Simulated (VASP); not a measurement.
Level of theory: vdW-DF2, VASP's PBE PAW potentials (set 64) (plane waves; VASP).

Input for VASP

### INCAR
```
# general
SYSTEM    =  Ti
PREC      =  Accurate
ENCUT     =  520
LREAL     =  .False.   # projection in real space or not
LASPH     =  .True.   # aspherical one-centre terms
ICHARG    =  11   # fixed density

# electronic loop
EDIFF     =  1E-7   # SCF stop (eV)
NELM      =  100   # most electronic steps
ALGO      =  Normal   # blocked Davidson
LMAXMIX   =  4

# smearing
ISMEAR    =  0
SIGMA     =  0.05

# functional
GGA       =  ML
LUSE_VDW  =  .True.
AGGAC     =  0.0
ZAB_VDW   =  -1.8867

# output
LWAVE     =  .False.
LCHARG    =  .False.
LORBIT    =  11
```

**POSCAR**
```
Ti
1
    1.4833521735    -2.5692413898    -0.0000000000
    1.4833521735     2.5692413898    -0.0000000000
    0.0000000000     0.0000000000     4.7098092194
Ti
2
Direct
  0.3333330000   0.6666670000   0.2500000000
  0.6666670000   0.3333330000   0.7500000000
```

**KPOINTS**
```
k-points along high-symmetry lines
10
Line-mode
Reciprocal
  0.000000   0.000000   0.000000 ! GAMMA
 -0.000000   0.500000   0.000000 ! M

 -0.000000   0.500000   0.000000 ! M
 -0.333333   0.666667   0.000000 ! K

 -0.333333   0.666667   0.000000 ! K
  0.000000   0.000000   0.000000 ! GAMMA

  0.000000   0.000000   0.000000 ! GAMMA
  0.000000   0.000000   0.500000 ! A

  0.000000   0.000000   0.500000 ! A
 -0.000000   0.500000   0.500000 ! L

 -0.000000   0.500000   0.500000 ! L
 -0.333333   0.666667   0.500000 ! H

 -0.333333   0.666667   0.500000 ! H
  0.000000   0.000000   0.500000 ! A

 -0.000000   0.500000   0.500000 ! L
 -0.000000   0.500000   0.000000 ! M

 -0.333333   0.666667   0.500000 ! H
 -0.333333   0.666667   0.000000 ! K
```

POTCAR, in this order: Ti_sv (PBE.64 set). Program: vasp_std. Read from the step before: CHGCAR.

What VASP printed:

File OSZICAR:
```
       N       E                     dE             d eps       ncg     rms          rms(c)
DAV:   1     0.259644746264E+03    0.25964E+03   -0.13992E+04  2880   0.189E+03
DAV:   2     0.213822760043E+02   -0.23826E+03   -0.23685E+03  2984   0.496E+02
DAV:   3    -0.720984510658E+01   -0.28592E+02   -0.28257E+02  5688   0.136E+02
DAV:   4    -0.869163932834E+01   -0.14818E+01   -0.14817E+01  3056   0.322E+01
DAV:   5    -0.879018347104E+01   -0.98544E-01   -0.98544E-01  4696   0.544E+00
DAV:   6    -0.879096105430E+01   -0.77758E-03   -0.77758E-03  3144   0.612E-01
DAV:   7    -0.879098702163E+01   -0.25967E-04   -0.25968E-04  4856   0.993E-02
DAV:   8    -0.879098732716E+01   -0.30553E-06   -0.30578E-06  3232   0.938E-03
DAV:   9    -0.879098734518E+01   -0.18023E-07   -0.17516E-07  3096   0.169E-03
   1 F= -.87909873E+01 E0= -.87888210E+01  d E =-.433276E-02
```

File OUTCAR:
```
 val. band max:        8.0680190706   @ k =  -0.3333   0.6667   0.2222

 cond. band min:       8.0921369338   @ k =  -0.1852   0.3704   0.5000



 k-point     1 :       0.0000    0.0000    0.0000
  band No.  band energies     occupation
      1     -48.9890      2.00000
      2     -48.8710      2.00000
      3     -25.5359      2.00000
      4     -24.9569      2.00000
      5     -24.9569      2.00000
      6     -24.9095      2.00000
      7     -24.8678      2.00000
      8     -24.8678      2.00000
      9       2.0573      2.00000
     10       5.4394      2.00000
     11       8.7089      0.00000
     12       8.7089      0.00000
     13       8.7777      0.00000
     14       8.8559      0.00000
     15       9.1707      0.00000
     16       9.1707      0.00000

 k-point     2 :       0.0000    0.0556    0.0000
  band No.  band energies     occupation
      1     -48.9863      2.00000
      2     -48.8699      2.00000
      3     -25.5299      2.00000
      4     -24.9693      2.00000
      5     -24.9610      2.00000
      6     -24.9120      2.00000
      7     -24.8808      2.00000
      8     -24.8694      2.00000
      9       2.1418      2.00000
     10       5.5057      2.00000
     11       8.5261      0.00000
     12       8.6692      0.00000
     13       8.7669      0.00000
     14       8.9279      0.00000
     15       9.1300      0.00000
     16       9.2223      0.00000

 k-point     3 :       0.0000    0.1111    0.0000
  band No.  band energies     occupation
      1     -48.9785      2.00000
      2     -48.8669      2.00000
      3     -25.5122      2.00000
      4     -25.0053      2.00000
      5     -24.9729      2.00000
      6     -24.9196      2.00000
      7     -24.9180      2.00000
      8     -24.8744      2.00000
      9       2.3907      2.00000
     10       5.6930      2.00000
     11       8.2516      0.00000
     12       8.2667      0.00000
     13       8.9377      0.00000
     14       8.9892      0.00000
...
```

The density is held fixed in this step, so its total energy and stress have no physical meaning.

The crystal is Ti in the hcp structure, a metal: the "val. band max" and "cond. band min" are only the highest filled and lowest empty levels at the sampled k-points, and their difference is no band gap. It was relaxed first.
